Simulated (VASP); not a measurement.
## NiSb (Breithauptite): structure and properties in VASP

Aim: relax NiSb (Breithauptite), then compute properties on the relaxed cell. The steps: magnetic order: ferromagnetic, magnetic order: antiferromagnetic within the cell, magnetic order: antiferromagnetic, q = (0, 0, 1/2), magnetic order: antiferromagnetic, q = (1/2, 1/2, 1/2), magnetic order: antiferromagnetic, q = (1/2, 1/2, 0), the orders side by side, relaxing cell and atoms (LDA + U), second relaxation, single point with fields (LDA + U), band structure (LDA + U), density of states (LDA + U), field gradients at the nuclei (LDA + U), volume scan with LDA + U and fit for LDA + U. The start is a cell from a database of measured crystal structures.

Method: LDA, DFT+U (Ni d 4 eV), spin-polarised from a ferromagnetic start; plane waves and PAW (Ni, Sb), in the first sound run; inputs show where later runs differ, in VASP 6.6.1.

### Step 1. Starting point

The structure is hexagonal, space group P6_3/mmc (No. 194). The conventional cell has a = 3.940 Å, b = 3.940 Å, c = 5.140 Å, α = 90.00°, β = 90.00°, γ = 120.00°. Nearest to Ni lie 2 Ni at 2.57 Å and 6 Sb at 2.61 Å. Sb has 6 Ni at 2.61 Å nearest. Farther neighbours are not listed.

Structure file:

```xyz
4
Lattice="3.9400 0.0000 0.0000 -1.9700 3.4121 0.0000 0.0000 0.0000 5.1400" Properties=species:S:1:pos:R:3 pbc="T T T"
Ni    0.0000    0.0000    0.0000
Ni    0.0000    0.0000    2.5700
Sb    0.0000    2.2748    1.2850
Sb    1.9700    1.1374    3.8550
```

### Step 2. Magnetic order: ferromagnetic

The properties of a magnet depend on its order, so a few collinear patterns are compared first on the cell as listed, beginning with all moments parallel. LDA, the lowest rung, knows the local density alone. A Hubbard U penalises fractional filling of the localised shell, which semilocal functionals favour.

Contents of INCAR:

```
SYSTEM = NiSb
PREC = Accurate
ENCUT = 400
EDIFF = 1E-06
NELM = 100
ISMEAR = 0
SIGMA = 0.05
LREAL = .FALSE.
ALGO = Normal
GGA = CA
NBANDS = 25
ISPIN = 2
MAGMOM = 1 1 0 0
LDAU = .TRUE.
LDAUTYPE = 2
LDAUL = 2 -1
LDAUU = 4 0
LDAUJ = 0 0
LDAUPRINT = 1
LASPH = .TRUE.
LMAXMIX = 4
LORBIT = 11
LWAVE = .FALSE.
LCHARG = .FALSE.
KPAR = 8
ISIF = 2
```

Contents of POSCAR:

```
NiSb
1.0
    3.9400000000      0.0000000000      0.0000000000
   -1.9700000000      3.4121400909      0.0000000000
    0.0000000000      0.0000000000      5.1400000000
Ni Sb
2 2
Direct
    0.0000000000      0.0000000000      0.0000000000
    0.0000000000      0.0000000000      0.5000000000
    0.3333333333      0.6666666667      0.2500000000
    0.6666666667      0.3333333333      0.7500000000
```

Contents of KPOINTS:

```
Automatic mesh
0
Gamma
7 7 5
0 0 0
```

Potentials, in the order of the species: Ni and Sb (LDA family, release 64).

Launch:

```sh
$ mpirun -np 8 vasp_std
```

The program printed:

```text
[banner, memory and clock lines left out]
running    8 mpi-ranks, on    1 nodes
 distrk:  each k-point on    1 cores,    8 groups
 distr:  one band on    1 cores,    1 groups

 POSCAR found type information on POSCAR NiSb
 POSCAR found :  2 types and       4 ions
|                                                                             |
|           W    W    AA    RRRRR   N    N  II  N    N   GGGG   !!!           |
|           W    W   A  A   R    R  NN   N  II  NN   N  G    G  !!!           |
|           W    W  A    A  R    R  N N  N  II  N N  N  G       !!!           |
|           W WW W  AAAAAA  RRRRR   N  N N  II  N  N N  G  GGG   !            |
|           WW  WW  A    A  R   R   N   NN  II  N   NN  G    G                |
|           W    W  A    A  R    R  N    N  II  N    N   GGGG   !!!           |
|                                                                             |
|     For optimal performance we recommend to set                             |
|       NCORE = 2 up to number-of-cores-per-socket                            |
|     NCORE specifies how many cores store one orbital (NPAR=cpu/NCORE).      |
|     This setting can greatly improve the performance of VASP for DFT.       |
|     The default, NCORE=1 might be grossly inefficient on modern             |
|     multi-core architectures or massively parallel machines. Do your        |
|     Unfortunately you need to use the default for GW and RPA                |
|     calculations (for HF NCORE is supported but not extensively tested      |
|     yet).                                                                   |
|                                                                             |

 LDA part: xc-table for (Slater(with rela. corr.)+CA(PZ))
 , standard interpolation
 POSCAR, INCAR and KPOINTS ok, starting setup
 FFT: planning ... GRIDC
 FFT: planning ... GRID_SOFT
 FFT: planning ... GRID
 WAVECAR not read
 entering main loop
       N       E                     dE             d eps       ncg     rms          rms(c)
DAV:   1     0.158110481811E+03    0.15811E+03   -0.10247E+04  2400   0.102E+03
DAV:   2    -0.104395938944E+02   -0.16855E+03   -0.16019E+03  2546   0.241E+02
DAV:   3    -0.194953433529E+02   -0.90557E+01   -0.89069E+01  2975   0.713E+01
DAV:   4    -0.196645080231E+02   -0.16916E+00   -0.16903E+00  2659   0.946E+00
DAV:   5    -0.196697656986E+02   -0.52577E-02   -0.52575E-02  2998   0.168E+00    0.108E+01
DAV:   6    -0.203296920772E+02   -0.65993E+00   -0.63087E+00  2695   0.431E+01    0.873E+00
DAV:   7    -0.193994867641E+02    0.93021E+00   -0.31111E+00  2862   0.342E+01    0.395E+00
DAV:   8    -0.193619995708E+02    0.37487E-01   -0.43966E-01  3297   0.645E+00    0.184E+00
DAV:   9    -0.193668981148E+02   -0.48985E-02   -0.54884E-02  2910   0.342E+00    0.691E-01
DAV:  10    -0.193683851406E+02   -0.14870E-02   -0.86581E-03  3538   0.117E+00    0.270E-01
DAV:  11    -0.193692265283E+02   -0.84139E-03   -0.24240E-03  3328   0.539E-01    0.122E-01
DAV:  12    -0.193693766784E+02   -0.15015E-03   -0.38954E-04  3421   0.263E-01    0.472E-02
DAV:  13    -0.193694125374E+02   -0.35859E-04   -0.84286E-05  3054   0.808E-02    0.293E-02
DAV:  14    -0.193694212245E+02   -0.86870E-05   -0.11133E-05  3144   0.377E-02    0.121E-02
DAV:  15    -0.193694222923E+02   -0.10679E-05   -0.37117E-06  2042   0.246E-02    0.308E-03
DAV:  16    -0.193694224684E+02   -0.17604E-06   -0.65218E-07  1283   0.764E-03
   1 F= -.19369422E+02 E0= -.19368549E+02  d E =-.174612E-02  mag=    -0.0000
```

The job ended after 7.4 s (8 MPI ranks of AMD EPYC 9R45, shared host; peak memory 1.4 GiB).

Lines that name or quote the potential files are left out of all logs, and their timing lines are given in words.

OUTCAR, selected parts (step 2):

```text
ion  position               nearest neighbor table
   1  0.000  0.000  0.000-   2 2.57   2 2.57   4 2.61   3 2.61   3 2.61   4 2.61   4 2.61   3 2.61

  LATTYP: Found a hexagonal cell.
 ALAT       =     3.9400000000
 C/A-ratio  =     1.3045685279

 Subroutine GETGRP returns: Found 24 space group operations
 (whereof 12 operations were pure point group operations)

The static configuration has the point symmetry D_3d.
 The point group associated with its full space group is D_6h.

 Found     24 irreducible k-points:

   k-points           NKPTS =     24   k-points in BZ     NKDIM =     24   number of bands    NBANDS=     25

   dimension x,y,z NGX =    28 NGY =   28 NGZ =   36
   dimension x,y,z NGXF=    56 NGYF=   56 NGZF=   72

   ENCUT  =  400.0 eV  29.40 Ry    5.42 a.u.   6.43  6.43  8.38*2*pi/ulx,y,z

   NELECT =      30.0000    total number of electrons

 k-points in reciprocal lattice and weights: Automatic mesh
   0.00000000  0.00000000  0.00000000       0.004
   0.14285714  0.00000000  0.00000000       0.024
   0.28571429  0.00000000  0.00000000       0.024
   0.42857143 -0.00000000  0.00000000       0.024
   0.14285714  0.14285714  0.00000000       0.024
   0.28571429  0.14285714  0.00000000       0.049
   0.42857143  0.14285714  0.00000000       0.024
   0.28571429  0.28571429  0.00000000       0.024
   0.00000000  0.00000000  0.20000000       0.008
[...]
0.42857143  0.14285714  0.40000000       0.049
   0.28571429  0.28571429  0.40000000       0.049

atom =   1  type =  1  l = 2

 onsite density matrix

spin component  1

  0.8693  0.0000  0.0000  0.0495 -0.0000
  0.0000  0.8648 -0.0000 -0.0000  0.0495
  0.0000 -0.0000  0.8884  0.0000 -0.0000
  0.0495 -0.0000  0.0000  0.8648 -0.0000
 -0.0000  0.0495 -0.0000 -0.0000  0.8693

spin component  2

  0.8693  0.0000  0.0000  0.0495 -0.0000
  0.0000  0.8648 -0.0000 -0.0000  0.0495
  0.0000 -0.0000  0.8883  0.0000 -0.0000
  0.0495 -0.0000  0.0000  0.8648 -0.0000
 -0.0000  0.0495 -0.0000 -0.0000  0.8693

 occupancies and eigenvectors

  o =  0.8175  v =  0.0000  0.0000  0.0000  0.0000  0.0000  0.0000 -0.7230  0.0000 -0.0000  0.6909      0.0000  0.0000  0.0000  0.0000  0.0000  0.0000  0.0000  0.0000  0.0000  0.0000
  o =  0.8175  v =  0.0000  0.0000  0.0000  0.0000  0.0000  0.6909  0.0000 -0.0000 -0.7230 -0.0000      0.0000  0.0000  0.0000  0.0000  0.0000  0.0000  0.0000  0.0000  0.0000  0.0000
  o =  0.8175  v =  0.0000 -0.7230  0.0000  0.0000  0.6909  0.0000  0.0000  0.0000  0.0000  0.0000      0.0000  0.0000  0.0000  0.0000  0.0000  0.0000  0.0000  0.0000  0.0000  0.0000
  o =  0.8175  v = -0.6909  0.0000  0.0000  0.7230 -0.0000  0.0000  0.0000  0.0000  0.0000  0.0000      0.0000  0.0000  0.0000  0.0000  0.0000  0.0000  0.0000  0.0000  0.0000  0.0000
  o =  0.8883  v =  0.0000  0.0000  0.0000  0.0000  0.0000  0.0000 -0.0000 -1.0000  0.0000 -0.0000      0.0000  0.0000  0.0000  0.0000  0.0000  0.0000  0.0000  0.0000  0.0000  0.0000
  o =  0.8884  v =  0.0000 -0.0000 -1.0000  0.0000 -0.0000  0.0000  0.0000  0.0000  0.0000  0.0000      0.0000  0.0000  0.0000  0.0000  0.0000  0.0000  0.0000  0.0000  0.0000  0.0000
  o =  0.9166  v =  0.0000 -0.6909  0.0000 -0.0000 -0.7230  0.0000  0.0000  0.0000  0.0000  0.0000      0.0000  0.0000  0.0000  0.0000  0.0000  0.0000  0.0000  0.0000  0.0000  0.0000
  o =  0.9166  v = -0.7230  0.0000 -0.0000 -0.6909  0.0000  0.0000  0.0000  0.0000  0.0000  0.0000      0.0000  0.0000  0.0000  0.0000  0.0000  0.0000  0.0000  0.0000  0.0000  0.0000
  o =  0.9166  v =  0.0000  0.0000  0.0000  0.0000  0.0000 -0.0000 -0.6909  0.0000 -0.0000 -0.7230      0.0000  0.0000  0.0000  0.0000  0.0000  0.0000  0.0000  0.0000  0.0000  0.0000
  o =  0.9166  v =  0.0000  0.0000  0.0000  0.0000  0.0000  0.7230 -0.0000  0.0000  0.6909 -0.0000      0.0000  0.0000  0.0000  0.0000  0.0000  0.0000  0.0000  0.0000  0.0000  0.0000

atom =   2  type =  1  l = 2

 onsite density matrix

spin component  1

  0.8693 -0.0000  0.0000 -0.0495 -0.0000
 -0.0000  0.8648  0.0000 -0.0000 -0.0495
  0.0000  0.0000  0.8884 -0.0000 -0.0000
 -0.0495 -0.0000 -0.0000  0.8648  0.0000
 -0.0000 -0.0495 -0.0000  0.0000  0.8693

spin component  2

  0.8693 -0.0000  0.0000 -0.0495 -0.0000
 -0.0000  0.8648  0.0000 -0.0000 -0.0495
  0.0000  0.0000  0.8883 -0.0000 -0.0000
 -0.0495 -0.0000 -0.0000  0.8648  0.0000
 -0.0000 -0.0495 -0.0000  0.0000  0.8693

 occupancies and eigenvectors

  o =  0.8175  v =  0.0000  0.0000  0.0000  0.0000  0.0000 -0.0000 -0.7230 -0.0000 -0.0000 -0.6909      0.0000  0.0000  0.0000  0.0000  0.0000  0.0000  0.0000  0.0000  0.0000  0.0000
  o =  0.8175  v =  0.0000  0.0000  0.0000  0.0000  0.0000 -0.6909  0.0000  0.0000 -0.7230  0.0000      0.0000  0.0000  0.0000  0.0000  0.0000  0.0000  0.0000  0.0000  0.0000  0.0000
  o =  0.8175  v =  0.0000  0.7230  0.0000 -0.0000  0.6909  0.0000  0.0000  0.0000  0.0000  0.0000      0.0000  0.0000  0.0000  0.0000  0.0000  0.0000  0.0000  0.0000  0.0000  0.0000
  o =  0.8175  v =  0.6909  0.0000 -0.0000  0.7230  0.0000  0.0000  0.0000  0.0000  0.0000  0.0000      0.0000  0.0000  0.0000  0.0000  0.0000  0.0000  0.0000  0.0000  0.0000  0.0000
  o =  0.8883  v =  0.0000  0.0000  0.0000  0.0000  0.0000 -0.0000 -0.0000  1.0000  0.0000  0.0000      0.0000  0.0000  0.0000  0.0000  0.0000  0.0000  0.0000  0.0000  0.0000  0.0000
  o =  0.8884  v =  0.0000 -0.0000  1.0000  0.0000  0.0000  0.0000  0.0000  0.0000  0.0000  0.0000      0.0000  0.0000  0.0000  0.0000  0.0000  0.0000  0.0000  0.0000  0.0000  0.0000
  o =  0.9166  v =  0.0000  0.6909  0.0000  0.0000 -0.7230  0.0000  0.0000  0.0000  0.0000  0.0000      0.0000  0.0000  0.0000  0.0000  0.0000  0.0000  0.0000  0.0000  0.0000  0.0000
  o =  0.9166  v = -0.7230  0.0000 -0.0000  0.6909  0.0000  0.0000  0.0000  0.0000  0.0000  0.0000      0.0000  0.0000  0.0000  0.0000  0.0000  0.0000  0.0000  0.0000  0.0000  0.0000
  o =  0.9166  v =  0.0000  0.0000  0.0000  0.0000  0.0000 -0.0000  0.6909  0.0000  0.0000 -0.7230      0.0000  0.0000  0.0000  0.0000  0.0000  0.0000  0.0000  0.0000  0.0000  0.0000
  o =  0.9166  v =  0.0000  0.0000  0.0000  0.0000  0.0000  0.7230  0.0000  0.0000 -0.6909 -0.0000      0.0000  0.0000  0.0000  0.0000  0.0000  0.0000  0.0000  0.0000  0.0000  0.0000

 average (electrostatic) potential at core
       1 -80.5937       2 -80.5937       3 -84.2348       4 -84.2348

 E-fermi :   9.4729

 spin component 1
 k-point     1 :       0.0000    0.0000    0.0000
  band No.  band energies     occupation
    ...
      9       7.0144      1.00000
     10       7.0144      1.00000
     11       7.8005      1.00000
     12       7.8005      1.00000
     13       9.1361      1.00000
     14      10.3393      0.00000
     15      10.3393      0.00000
     16      11.9374      0.00000
     17      11.9374      0.00000
     18      12.8437      0.00000
    ...

 k-point     2 :       0.1429    0.0000    0.0000
  band No.  band energies     occupation
    ...
     10       7.0582      1.00000
     11       7.7716      1.00000
     12       7.8005      1.00000
     13       8.7338      1.00000
     14       9.0573      1.00000
     15       9.4769      0.45479
     16      11.1489      0.00000
     17      12.6459      0.00000
     18      13.0938      0.00000
     19      14.2849      0.00000
    ...

 k-point     3 :       0.2857    0.0000    0.0000
  band No.  band energies     occupation
    ...
     11       7.3772      1.00000
     12       7.7226      1.00000
     13       7.8001      1.00000
     14       8.2818      1.00000
     15       8.7338      1.00000
     16      10.0770      0.00000
     17      11.7185      0.00000
     18      13.2477      0.00000
     19      13.5590      0.00000
     20      15.6643      0.00000
    ...

 k-point     4 :       0.4286   -0.0000    0.0000
  band No.  band energies     occupation
    ...
     12       7.2962      1.00000
     13       7.6811      1.00000
     14       7.8002      1.00000
     15       7.9108      1.00000
     16       9.1482      1.00000
     17      10.6938      0.00000
     18      13.0451      0.00000
     19      13.4276      0.00000
     20      15.1861      0.00000
     21      15.2321      0.00000
    ...

 k-point     5 :       0.1429    0.1429    0.0000
  band No.  band energies     occupation
    ...
     11       7.5444      1.00000
     12       7.7368      1.00000
     13       7.7980      1.00000
     14       8.3650      1.00000
     15       8.8896      1.00000
     16      11.5225      0.00000
     17      11.7782      0.00000
     18      12.1988      0.00000
     19      14.6651      0.00000
     20      14.8532      0.00000
    ...

 k-point     6 :       0.2857    0.1429    0.0000
  band No.  band energies     occupation
    ...
     11       7.2848      1.00000
     12       7.6295      1.00000
     13       7.7055      1.00000
     14       7.7913      1.00000
     15       8.4536      1.00000
     16      10.1766      0.00000
     17      10.8522      0.00000
     18      11.8896      0.00000
     19      13.6566      0.00000
     20      14.1506      0.00000
    ...

  Total       -4.4938845     -4.4938845     -4.1633859      0.0000000     -0.0000000      0.0000000
  in kB     -104.1948588   -104.1948588    -96.5319440      0.0000000     -0.0000000      0.0000000
  external PRESSURE =    -101.6405538 kB  Pullay stress =       0.0000000 kB

  energy-cutoff  :      400.00
  volume of cell :       69.10
      direct lattice vectors                 reciprocal lattice vectors
     3.940000000  0.000000000  0.000000000     0.253807107  0.146535601  0.000000000
    -1.970000000  3.412140091  0.000000000     0.000000000  0.293071203  0.000000000
     0.000000000  0.000000000  5.140000000     0.000000000  0.000000000  0.194552529

 POSITION                                       TOTAL-FORCE (eV/Angst)
 -----------------------------------------------------------------------------------
      0.00000      0.00000      0.00000        -0.000000     -0.000000      0.000000
      0.00000      0.00000      2.57000        -0.000000     -0.000000      0.000000
     -0.00000      2.27476      1.28500         0.000000     -0.000000      0.000000
      1.97000      1.13738      3.85500        -0.000000      0.000000     -0.000000
 -----------------------------------------------------------------------------------
    total drift:                               -0.000000      0.000000      0.000000

  FREE ENERGIE OF THE ION-ELECTRON SYSTEM (eV)
  ---------------------------------------------------
  free  energy   TOTEN  =       -19.3694224684 eV

  energy  without entropy=      -19.3676763525  energy(sigma->0) =      -19.36854941

 total charge
# of ion       s       p       d       tot
------------------------------------------
    1        0.427   0.445   8.680   9.552
    2        0.427   0.445   8.680   9.552
    3        1.149   1.206   0.072   2.426
    4        1.149   1.206   0.072   2.426
--------------------------------------------------
tot          3.152   3.302  17.503  23.958

 magnetization (x)
# of ion       s       p       d       tot
------------------------------------------
    1        0.000   0.000   0.000   0.000
    2        0.000   0.000   0.000   0.000
    3        0.000  -0.000   0.000  -0.000
    4        0.000  -0.000   0.000  -0.000
--------------------------------------------------
tot          0.000  -0.000   0.000   0.000

[... 6 further parts left out ...]
```

The k-mesh is coarse for a metal. A U on the itinerant d states of such a compound is hard to justify; it moves the bands at the Fermi level. At this level the cell is under a tension of 10.2 GPa, so at these settings it is away from equilibrium.

Numbers from this step:

- electronic steps: 16
- electrons: 30
- bands: 25
- irreducible k points: 24
- symmetry operations: 24
- free energy (TOTEN): -19.37 eV
- energy at zero smearing: -19.37 eV
- Fermi energy: 9.473 eV
- pressure: -10.16 GPa
- metallic: yes

The spin moment in the PAW sphere vanishes on all atoms.

The moments fall under 0.1 μB, and the mesh shows no gap.

(Part 1 of 13 ends here.)

[Lines on the potential files, build, host, timing and source positions are cut from VASP's logs without a mark.]

[Logs are printed without paths, hosts, clocks, repeated set-up lines and the standing remarks that a program may print on its own settings, such as how far it seeks lower states.]

[Hosts, paths, dates, database ids (printed as entryN), source tags and the programs' standing remarks are cut or masked in the printed files.]

[A measured line is paired with the nearest computed mode of its activity, which favours agreement.]

[In band tables of VASP the shares of atoms and orbitals are scaled to a sum of 1 inside the atoms' spheres.]
